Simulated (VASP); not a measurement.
Computed with revTPSS meta-GGA, VASP's PBE PAW potentials (set 64) (plane waves; VASP 6.6.1).

Input for VASP

### INCAR
```
# general
SYSTEM =Gd
PREC   =Accurate
ENCUT  =520   # plane-wave cut-off (eV)
LREAL  =.False.   # projection in real space or not
LASPH  =.True.   # aspherical one-centre terms

# electronic loop
EDIFF  =1E-7
NELM   =100   # most electronic steps
ALGO   =Normal
LMAXMIX=6
LMIXTAU=.True.

# smearing
ISMEAR =1   # Methfessel-Paxton
SIGMA  =0.1   # width (eV)

# functional
METAGGA=RTPSS

# ions
IBRION =2   # conjugate gradients
NSW    =30
ISIF   =4   # ions and shape, fixed volume
EDIFFG =-0.01   # ionic stop

# output
LWAVE  =.False.
LCHARG =.False.
```

### KPOINTS
```
Regular mesh
0
G
 12 12 7
```

File POSCAR:
```
Gd
1.0
  1.7805014484  -3.0839187640   0.0000000000
  1.7805014484   3.0839187640   0.0000000000
  0.0000000000   0.0000000000   5.5786873656
Gd
2
Direct
  0.3333330000   0.6666670000   0.2500000000
  0.6666670000   0.3333330000   0.7500000000
```

POTCAR, in this order: Gd_3 (PBE.64 set). Program: vasp_std.

The run wrote:

**OUTCAR**
```
 ion  position               nearest neighbor table
   1  0.333  0.667  0.250-   2 3.47   2 3.47   2 3.47   2 3.47   2 3.47   2 3.47
   2  0.667  0.333  0.750-   1 3.47   1 3.47   1 3.47   1 3.47   1 3.47   1 3.47
  LATTYP: Found a hexagonal cell.
 ALAT       =     3.5610027170
 C/A-ratio  =     1.5666057594
 Subroutine PRICEL returns:
 Original cell was already a primitive cell.
 Subroutine GETGRP returns: Found 24 space group operations
The static configuration has the point symmetry D_3d.
 The point group associated with its full space group is D_6h.
The dynamic configuration has the point symmetry D_3d.
 Subroutine INISYM returns: Found 24 space group operations
 Subroutine IBZKPT returns following result:
 Found     76 irreducible k-points:

 Following reciprocal coordinates:
            Coordinates               Weight
  0.000000  0.000000  0.000000      1.000000
  0.083333  0.000000  0.000000      6.000000
  0.166667  0.000000  0.000000      6.000000
  0.250000  0.000000  0.000000      6.000000
  0.333333  0.000000  0.000000      6.000000
  0.416667  0.000000  0.000000      6.000000
  0.500000  0.000000  0.000000      3.000000
  0.083333  0.083333  0.000000      6.000000
  0.166667  0.083333  0.000000     12.000000
  0.250000  0.083333  0.000000     12.000000
  0.333333  0.083333  0.000000     12.000000
  0.416667  0.083333  0.000000     12.000000
  0.166667  0.166667  0.000000      6.000000
  0.250000  0.166667  0.000000     12.000000
  0.333333  0.166667  0.000000     12.000000
  0.416667  0.166667  0.000000      6.000000
  0.250000  0.250000  0.000000      6.000000
  0.333333  0.250000  0.000000     12.000000
  0.333333  0.333333  0.000000      2.000000
  0.000000  0.000000  0.142857      2.000000
  0.083333  0.000000  0.142857     12.000000
  0.166667  0.000000  0.142857     12.000000
...
```

File OSZICAR:
```
       N       E                     dE             d eps       ncg     rms          rms(c)
DAV:   1     0.121414380366E+03    0.12141E+03   -0.10634E+04  1976   0.151E+03
DAV:   2     0.620412177723E+02   -0.59373E+02   -0.58145E+02  2151   0.309E+02
DAV:   3     0.593141857749E+02   -0.27270E+01   -0.25935E+01  2812   0.389E+01
DAV:   4     0.592329081955E+02   -0.81278E-01   -0.79611E-01  2714   0.637E+00
DAV:   5     0.592297435174E+02   -0.31647E-02   -0.31630E-02  3132   0.948E-01    0.278E+01
DAV:   6     0.511289671873E+02   -0.81008E+01   -0.55419E+01  1976   0.100E+03    0.153E+01
DAV:   7     0.520385728702E+02    0.90961E+00   -0.16127E+00  3360   0.483E+01    0.454E-01
DAV:   8     0.511721707916E+02   -0.86640E+00   -0.69712E-01  1996   0.117E+01    0.387E-01
DAV:   9     0.524121621180E+02    0.12400E+01   -0.37282E+02  1976   0.751E+03    0.309E-01
DAV:  10     0.510732341017E+02   -0.13389E+01   -0.57058E-01  1976   0.102E+01    0.518E-01
DAV:  11     0.510700835796E+02   -0.31505E-02   -0.14551E-03  2552   0.295E-01    0.379E-01
DAV:  12     0.510712651606E+02    0.11816E-02   -0.34103E-04  2266   0.190E-01    0.211E-01
DAV:  13     0.510683021221E+02   -0.29630E-02   -0.82270E-04  2066   0.302E-01    0.364E-02
DAV:  14     0.510681968026E+02   -0.10532E-03   -0.33304E-05  2401   0.586E-02    0.312E-02
DAV:  15     0.510682140163E+02    0.17214E-04   -0.24527E-05  2066   0.655E-02    0.164E-02
DAV:  16     0.510681754014E+02   -0.38615E-04   -0.15365E-05  2136   0.437E-02    0.241E-02
DAV:  17     0.510681708266E+02   -0.45749E-05   -0.13597E-06  2356   0.127E-02    0.176E-02
DAV:  18     0.510681707966E+02   -0.29927E-07   -0.12071E-07  1619   0.323E-03
   1 F= 0.51068171E+02 E0= 0.51068027E+02  d E =0.510682E+02
       N       E                     dE             d eps       ncg     rms          rms(c)
DAV:   1     0.510672321626E+02   -0.93866E-03   -0.36768E-02  2006   0.141E+00    0.116E-01
DAV:   2     0.510677358900E+02    0.50373E-03   -0.58166E-04  2281   0.203E-01    0.734E-02
DAV:   3     0.510678660040E+02    0.13011E-03   -0.33812E-04  2336   0.132E-01    0.471E-02
DAV:   4     0.510679047850E+02    0.38781E-04   -0.56382E-05  2478   0.669E-02    0.103E-02
DAV:   5     0.510678655030E+02   -0.39282E-04   -0.26851E-05  2066   0.521E-02    0.106E-02
DAV:   6     0.510678701127E+02    0.46097E-05   -0.37048E-06  2046   0.170E-02    0.688E-03
DAV:   7     0.510678650183E+02   -0.50944E-05   -0.28755E-06  2046   0.151E-02    0.896E-04
DAV:   8     0.510678649012E+02   -0.11707E-06   -0.91975E-08  1697   0.289E-03    0.575E-04
DAV:   9     0.510678648900E+02   -0.11191E-07   -0.92440E-09  1048   0.770E-04
   2 F= 0.51067865E+02 E0= 0.51067841E+02  d E =-.305907E-03
       N       E                     dE             d eps       ncg     rms          rms(c)
DAV:   1     0.510672775125E+02   -0.58739E-03   -0.28715E-02  1996   0.124E+00    0.103E-01
DAV:   2     0.510676732871E+02    0.39577E-03   -0.45625E-04  2291   0.179E-01    0.657E-02
DAV:   3     0.510677748555E+02    0.10157E-03   -0.26022E-04  2331   0.115E-01    0.429E-02
DAV:   4     0.510678045010E+02    0.29646E-04   -0.42788E-05  2472   0.576E-02    0.934E-03
DAV:   5     0.510677752412E+02   -0.29260E-04   -0.21163E-05  2021   0.459E-02    0.937E-03
DAV:   6     0.510677793854E+02    0.41442E-05   -0.32540E-06  2051   0.157E-02    0.641E-03
DAV:   7     0.510677749041E+02   -0.44812E-05   -0.27830E-06  2006   0.147E-02    0.117E-03
DAV:   8     0.510677748397E+02   -0.64442E-07   -0.10528E-07  1735   0.272E-03
   3 F= 0.51067775E+02 E0= 0.51067859E+02  d E =-.395957E-03
```

File OUTCAR:
```
------------------------ aborting loop because EDIFF is reached ----------------------------------------
  FORCE on cell =-STRESS in cart. coord.  units (eV):
  Direction    XX          YY          ZZ          XY          YZ          ZX
  --------------------------------------------------------------------------------------
  Total        0.3675856      0.3675855      0.3706665      0.0000000     -0.0000000      0.0000000
  in kB        9.6130622      9.6130609      9.6936343      0.0000000     -0.0000000      0.0000000
  external PRESSURE =       9.6399191 kB  Pullay stress =       0.0000000 kB
  volume of cell :       61.26
      direct lattice vectors                 reciprocal lattice vectors
     1.776171511 -3.076419087 -0.000000000     0.281504346 -0.162526621  0.000000000
     1.776171511  3.076419087  0.000000000     0.281504346  0.162526621 -0.000000000
     0.000000000  0.000000000  5.605919893     0.000000000 -0.000000000  0.178382856
 POSITION                                       TOTAL-FORCE (eV/Angst)
 -----------------------------------------------------------------------------------
      1.77617      1.02548      1.40148        -0.000000      0.000000      0.000000
      1.77617     -1.02548      4.20444         0.000000     -0.000000      0.000000
 -----------------------------------------------------------------------------------
    total drift:                                0.000003      0.000111     -0.000011
  FREE ENERGIE OF THE ION-ELECTRON SYSTEM (eV)
  ---------------------------------------------------
  free  energy   TOTEN  =        51.0677748397 eV

  energy  without entropy=       51.0680270101  energy(sigma->0) =       51.06785890

 reached required accuracy - stopping structural energy minimisation
```
(Selected blocks of OUTCAR.)

### CONTCAR
```
Gd
   1.00000000000000
     1.7761715109874274   -3.0764190868366272   -0.0000000000000000
     1.7761715109874274    3.0764190868366272    0.0000000000000000
     0.0000000000000000    0.0000000000000000    5.6059198932086387
  Gd
     2
Direct
     0.3333330000000032    0.6666669999999968    0.2500000000000000
     0.6666669999999968    0.3333330000000032    0.7500000000000000
```

The 4f electrons are frozen in the core of the lanthanide potential, so 4f levels and their magnetism are missing. The run isn't spin-polarised either, so the valence electrons carry no moment, whereas real Gd is a ferromagnetic metal at low temperature.

The compound is Gd in the hcp structure. This cell is one point of a volume scan, at 0.97 of the reference volume. Symmetry was kept, so distortions that lower it aren't found.
